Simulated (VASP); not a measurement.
All values below come from PBE GGA, VASP's PBE PAW potentials (set 64) (plane waves; VASP 6.6.1).

The input files of a VASP run:

### POSCAR
```
IrO2
1
    4.5428955240     0.0000000000     0.0000000000
    0.0000000000     4.5428955240     0.0000000000
    0.0000000000     0.0000000000     3.1867902442
Ir O
2 4
Direct
  0.0000000000   0.0000000000   0.0000000000
  0.5000000000   0.5000000000   0.5000000000
  0.3082988160   0.3082988160   0.0000000000
  0.8082988160   0.1917011840   0.5000000000
  0.1917011840   0.8082988160   0.5000000000
  0.6917011840   0.6917011840   0.0000000000
```

KPOINTS:
```
Automatic mesh
0
Gamma
6 6 9
0 0 0
```

**INCAR**
```
# general
SYSTEM   =  IrO2
PREC     =  Accurate
ENCUT    =  530   # plane-wave cut-off (eV)
LREAL    =  .False.   # projection in real space or not
LASPH    =  .True.   # aspherical one-centre terms

# electronic loop
EDIFF    =  1E-6   # SCF stop (eV)
NELM     =  100   # most electronic steps
ALGO     =  Normal   # blocked Davidson
LMAXMIX  =  6   # l cut-off of mixed one-centre charges

# smearing
ISMEAR   =  1   # Methfessel-Paxton
SIGMA    =  0.1   # width (eV)

# functional
GGA      =  PE   # PBE

# ions
IBRION   =  2
NSW      =  60
ISIF     =  3   # ions, shape and volume
EDIFFG   =  -0.02

# output
LWAVE    =  .False.
LCHARG   =  .False.
```

POTCAR, in this order: Ir O (PBE.64 set). Program: vasp_std.

The run wrote:

**OUTCAR**
```
 ion  position               nearest neighbor table
   1  0.000  0.000  0.000-   3 1.98   6 1.98   5 2.01   4 2.01   4 2.01   5 2.01
   2  0.500  0.500  0.500-   4 1.98   5 1.98   3 2.01   6 2.01   3 2.01   6 2.01
   3  0.308  0.308  0.000-   1 1.98   2 2.01   2 2.01
   4  0.808  0.192  0.500-   2 1.98   1 2.01   1 2.01
   5  0.192  0.808  0.500-   2 1.98   1 2.01   1 2.01
   6  0.692  0.692  0.000-   1 1.98   2 2.01   2 2.01
  LATTYP: Found a simple tetragonal cell.
 ALAT       =     4.5428955240
 C/A-ratio  =     0.7014887812
 Subroutine PRICEL returns:
 Original cell was already a primitive cell.
 Subroutine GETGRP returns: Found 16 space group operations
The static configuration has the point symmetry D_2h.
 The point group associated with its full space group is D_4h.
The dynamic configuration has the point symmetry D_2h.
 Subroutine INISYM returns: Found 16 space group operations
 Subroutine IBZKPT returns following result:
 Found     50 irreducible k-points:

 Following reciprocal coordinates:
            Coordinates               Weight
  0.000000  0.000000  0.000000      1.000000
  0.166667  0.000000  0.000000      4.000000
  0.333333  0.000000  0.000000      4.000000
  0.500000  0.000000  0.000000      2.000000
  0.166667  0.166667  0.000000      4.000000
  0.333333  0.166667  0.000000      8.000000
  0.500000  0.166667  0.000000      4.000000
  0.333333  0.333333  0.000000      4.000000
  0.500000  0.333333  0.000000      4.000000
  0.500000  0.500000  0.000000      1.000000
  0.000000  0.000000  0.111111      2.000000
  0.166667  0.000000  0.111111      8.000000
  0.333333  0.000000  0.111111      8.000000
  0.500000  0.000000  0.111111      4.000000
  0.166667  0.166667  0.111111      8.000000
  0.333333  0.166667  0.111111     16.000000
  0.500000  0.166667  0.111111      8.000000
  0.333333  0.333333  0.111111      8.000000
...
```

**OSZICAR**
```
       N       E                     dE             d eps       ncg     rms          rms(c)
DAV:   1     0.483669460143E+03    0.48367E+03   -0.21786E+04  2500   0.169E+03
DAV:   2     0.132313215414E+02   -0.47044E+03   -0.46068E+03  2548   0.477E+02
DAV:   3    -0.476982968984E+02   -0.60930E+02   -0.59321E+02  3840   0.164E+02
DAV:   4    -0.502037767055E+02   -0.25055E+01   -0.24767E+01  2984   0.323E+01
DAV:   5    -0.502804524170E+02   -0.76676E-01   -0.76518E-01  3377   0.588E+00    0.473E+01
DAV:   6    -0.431685933183E+02    0.71119E+01   -0.53936E+01  3745   0.640E+01    0.223E+01
DAV:   7    -0.423833618863E+02    0.78523E+00   -0.69702E+00  3788   0.311E+01    0.144E+01
DAV:   8    -0.422768775230E+02    0.10648E+00   -0.68871E-01  3937   0.904E+00    0.105E+00
DAV:   9    -0.422728974322E+02    0.39801E-02   -0.30418E-02  3058   0.137E+00    0.524E-01
DAV:  10    -0.422705341802E+02    0.23633E-02   -0.80733E-03  3373   0.107E+00    0.144E-01
DAV:  11    -0.422704290333E+02    0.10515E-03   -0.14262E-03  3013   0.261E-01    0.605E-02
DAV:  12    -0.422704408115E+02   -0.11778E-04   -0.75173E-05  3457   0.118E-01    0.303E-02
DAV:  13    -0.422704408944E+02   -0.82895E-07   -0.17829E-05  3130   0.314E-02    0.479E-03
DAV:  14    -0.422704409177E+02   -0.23278E-07   -0.60278E-07  1774   0.631E-03
   1 F= -.42270441E+02 E0= -.42270821E+02  d E =-.422704E+02
```

### OUTCAR
```
------------------------ aborting loop because EDIFF is reached ----------------------------------------
  FORCE on cell =-STRESS in cart. coord.  units (eV):
  Direction    XX          YY          ZZ          XY          YZ          ZX
  --------------------------------------------------------------------------------------
  Total       -0.0759183     -0.0759183      0.0735177     -0.0000000      0.0000000      0.0000000
  in kB       -1.8494310     -1.8494310      1.7909498     -0.0000000      0.0000000      0.0000000
  external PRESSURE =      -0.6359708 kB  Pullay stress =       0.0000000 kB
  volume of cell :       65.77
      direct lattice vectors                 reciprocal lattice vectors
     4.542895524  0.000000000  0.000000000     0.220123926  0.000000000  0.000000000
     0.000000000  4.542895524  0.000000000     0.000000000  0.220123926  0.000000000
     0.000000000  0.000000000  3.186790244     0.000000000  0.000000000  0.313795363
  FREE ENERGIE OF THE ION-ELECTRON SYSTEM (eV)
  ---------------------------------------------------
  free  energy   TOTEN  =       -42.2704409177 eV

  energy  without entropy=      -42.2715813203  energy(sigma->0) =      -42.27082105

 reached required accuracy - stopping structural energy minimisation
```
(Selected blocks of OUTCAR.)

The compound is IrO2 in the rutile structure. It was relaxed first. The start is the result of an earlier pass.
